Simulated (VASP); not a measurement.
Output of a VASP run:

File OSZICAR:
```
       N       E                     dE             d eps       ncg     rms          rms(c)
DAV:   1     0.119422289340E+03    0.11942E+03   -0.89796E+03   520   0.127E+03
DAV:   2    -0.134796789066E+01   -0.12077E+03   -0.11310E+03   575   0.290E+02
DAV:   3    -0.636396483775E+01   -0.50160E+01   -0.49907E+01   630   0.624E+01
DAV:   4    -0.640281031181E+01   -0.38845E-01   -0.38838E-01   570   0.564E+00
DAV:   5    -0.640339592423E+01   -0.58561E-03   -0.58561E-03   620   0.682E-01    0.110E+01
DAV:   6    -0.599565759084E+01    0.40774E+00   -0.86998E-01   775   0.149E+01    0.820E+00
DAV:   7    -0.598003076941E+01    0.15627E-01   -0.16106E-01   525   0.346E+00    0.348E+00
DAV:   8    -0.597510937099E+01    0.49214E-02   -0.21397E-02   555   0.215E+00    0.260E-01
DAV:   9    -0.597468922266E+01    0.42015E-03   -0.26135E-03   610   0.888E-01    0.734E-02
DAV:  10    -0.597467461596E+01    0.14607E-04   -0.18467E-04   550   0.159E-01    0.620E-02
DAV:  11    -0.597467516296E+01   -0.54700E-06   -0.96369E-06   645   0.254E-02
   1 F= -.59746752E+01 E0= -.59745627E+01  d E =-.597468E+01
       N       E                     dE             d eps       ncg     rms          rms(c)
DAV:   1    -0.600012238695E+01   -0.25448E-01   -0.49865E-01   530   0.947E+00    0.114E+00
DAV:   2    -0.597819515525E+01    0.21927E-01   -0.53232E-02   565   0.378E+00    0.437E-01
DAV:   3    -0.597606041323E+01    0.21347E-02   -0.70243E-03   565   0.957E-01    0.420E-01
DAV:   4    -0.597587512220E+01    0.18529E-03   -0.47416E-04   535   0.268E-01    0.489E-02
DAV:   5    -0.597584320135E+01    0.31921E-04   -0.16281E-04   625   0.218E-01    0.315E-02
DAV:   6    -0.597584317323E+01    0.28119E-07   -0.16813E-05   565   0.546E-02    0.123E-02
DAV:   7    -0.597584327966E+01   -0.10643E-06   -0.16227E-07   265   0.397E-03
   2 F= -.59758433E+01 E0= -.59757308E+01  d E =-.116812E-02
       N       E                     dE             d eps       ncg     rms          rms(c)
DAV:   1    -0.597614890955E+01   -0.30574E-03   -0.56663E-03   535   0.101E+00    0.129E-01
DAV:   2    -0.597589317525E+01    0.25573E-03   -0.61582E-04   555   0.406E-01    0.506E-02
DAV:   3    -0.597586784977E+01    0.25325E-04   -0.81018E-05   565   0.104E-01    0.475E-02
DAV:   4    -0.597586554209E+01    0.23077E-05   -0.53484E-06   535   0.274E-02    0.565E-03
DAV:   5    -0.597586514081E+01    0.40127E-06   -0.19301E-06   427   0.238E-02
   3 F= -.59758651E+01 E0= -.59757527E+01  d E =-.118998E-02
```

**OUTCAR**
```
------------------------ aborting loop because EDIFF is reached ----------------------------------------
  FORCE on cell =-STRESS in cart. coord.  units (eV):
  Direction    XX          YY          ZZ          XY          YZ          ZX
  --------------------------------------------------------------------------------------
  Total       -0.0012743     -0.0012743     -0.0012743      0.0000000      0.0000000      0.0000000
  in kB       -0.0412413     -0.0412413     -0.0412413      0.0000000      0.0000000      0.0000000
  external PRESSURE =      -0.0412413 kB  Pullay stress =       0.0000000 kB
  volume of cell :       49.51
      direct lattice vectors                 reciprocal lattice vectors
    -0.000000000  2.914371448  2.914371448    -0.171563580  0.171563580  0.171563580
     2.914371448  0.000000000  2.914371448     0.171563580 -0.171563580  0.171563580
     2.914371448  2.914371448  0.000000000     0.171563580  0.171563580 -0.171563580
  FREE ENERGIE OF THE ION-ELECTRON SYSTEM (eV)
  ---------------------------------------------------
  free  energy   TOTEN  =        -5.9758651408 eV

  energy  without entropy=       -5.9756402686  energy(sigma->0) =       -5.97575270

 reached required accuracy - stopping structural energy minimisation
```
(Selected blocks of OUTCAR.)

### POSCAR
```
HgS
1
    0.0000000000     2.9250000000     2.9250000000
    2.9250000000     0.0000000000     2.9250000000
    2.9250000000     2.9250000000     0.0000000000
Hg S
1 1
Direct
  0.0000000000   0.0000000000   0.0000000000
  0.2500000000   0.2500000000   0.2500000000
```

Question: Write an INCAR and KPOINTS that could have produced this output.

Answer: One answer among several that fit: the input of the run itself, LDA (Ceperley-Alder, Perdew-Zunger), plane waves, VASP's LDA PAW potentials (set 64).

### INCAR
```
SYSTEM=HgS
PREC=Accurate; ENCUT=520; LREAL=.FALSE.
LASPH=.TRUE.
EDIFF=1E-6; NELM=100; ALGO=Normal
LMAXMIX=6
ISMEAR=0; SIGMA=0.05
IBRION=2; NSW=60; ISIF=3
EDIFFG=-0.01
LWAVE=.FALSE.; LCHARG=.FALSE.
```

File KPOINTS:
```
K-points
0
gamma
 7 7 7
0 0 0
```

POTCAR, in this order: Hg S (LDA.64 set). Program: vasp_std.

The compound is HgS in the zinc blende structure, metacinnabar; cinnabar is the stable form. This run relaxes it. Symmetry was kept, so distortions that lower it aren't found.
